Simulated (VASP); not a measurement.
Method: LDA (Ceperley-Alder, Perdew-Zunger), VASP's LDA PAW potentials (set 64) (plane waves; VASP). Each cell was relaxed at this level.

**Question.** Which of these has an unstable (imaginary) mode at Γ?
(A) C, flat graphene sheets stacked in Cmme (67)
(B) KF, Fm-3m (225)
(C) VS, P6_3/mmc (194)
(D) BaHfO3, Pm-3m (221)

**Answer.** A, C, Cmme (67). This is a hypothetical stacking of graphite, with neighbouring layers slid by half a lattice vector from AA, not the stable AB stacking. Its optical Γ-point modes are 49i, 53, 128, 883, 887, 1554, 1568, 1604, 1614 cm⁻¹.
